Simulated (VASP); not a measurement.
A VASP calculation is set up with these files.

INCAR:
```
SYSTEM = CoSi2
PREC = Accurate
ENCUT = 400
EDIFF = 1E-6
NELM = 100
ALGO = Normal
LREAL = .FALSE.
LASPH = .TRUE.
ISMEAR = 1
SIGMA = 0.1
GGA = PE
LMAXMIX = 4
LWAVE = .FALSE.
LCHARG = .FALSE.
ISIF = 2
LSORBIT = .TRUE.
MAGMOM = 0 0 0 0 0 0 0 0 0
GGA_COMPAT = .FALSE.
```

### POSCAR
```
CoSi2
1
    0.0000000000     2.6800000000     2.6800000000
    2.6800000000     0.0000000000     2.6800000000
    2.6800000000     2.6800000000     0.0000000000
Co Si
1 2
Direct
  0.0000000000   0.0000000000   0.0000000000
  0.2500000000   0.2500000000   0.2500000000
  0.7500000000   0.7500000000   0.7500000000
```

**KPOINTS**
```
Automatic mesh
0
Gamma
8 8 8
0 0 0
```

POTCAR, in this order: Co Si (PBE.64 set). Program: vasp_std.

What VASP printed:

### standard output
```
 POSCAR found type information on POSCAR CoSi
 POSCAR found :  2 types and       3 ions
 Reading from existing POTCAR

 -----------------------------------------------------------------------------
|                                                                             |
|     EEEEEEE  RRRRRR   RRRRRR   OOOOOOO  RRRRRR      ###     ###     ###     |
|     E        R     R  R     R  O     O  R     R     ###     ###     ###     |
|     E        R     R  R     R  O     O  R     R     ###     ###     ###     |
|     EEEEE    RRRRRR   RRRRRR   O     O  RRRRRR       #       #       #      |
|     E        R   R    R   R    O     O  R   R                               |
|     E        R    R   R    R   O     O  R    R      ###     ###     ###     |
|     EEEEEEE  R     R  R     R  OOOOOOO  R     R     ###     ###     ###     |
|                                                                             |
|     ERROR: Noncollinear calculations require that VASP is compiled          |
|     without the flag -DNGXhalf and-DNGZhalf.                                |
|     You probably tried to run a noncollinear calculation                    |
|     (LNONCOLLINEAR=T) with the executable vasp_std. Use vasp_ncl            |
|     instead!                                                                |
|                                                                             |
|       ---->  I REFUSE TO CONTINUE WITH THIS SICK JOB ... BYE!!! <----       |
|                                                                             |
 -----------------------------------------------------------------------------
```

Task: Read input and log: which fault does this run have?
(A) a line-mode KPOINTS file was used for a self-consistent run
(B) LSORBIT needs the non-collinear program vasp_ncl
(C) a metal was run with a tiny SIGMA on a coarse mesh
(D) ENCUT is too low for a cell relaxation, so Pulay stress biases the volume

Result: B, LSORBIT needs the non-collinear program vasp_ncl. VASP stops with an error: ERROR: Noncollinear calculations require that VASP is compiled without the flag -DNGXhalf and-DNGZhalf. You probably tried to run a noncollinear calculation (LNONCOLLINEAR=T) with the executable vasp_std. Use vasp_ncl instead! ----> I REFUSE TO CONTINUE WITH THIS SICK JOB ... BYE!!! <----

To mend it, run vasp_ncl.

The mended run (PBE GGA with spin-orbit coupling, plane waves, VASP's PBE PAW potentials (set 64)) converges, and its OSZICAR ends with
```
   1 F= -.19300776E+02 E0= -.19300734E+02  d E =-.126433E-03  mag=     0.0000    -0.0000    -0.0000
```

The compound is CoSi2 in the fluorite structure. The cell was not relaxed at this level. The run is non-collinear and starts from zero moments; no magnetic start was tried.
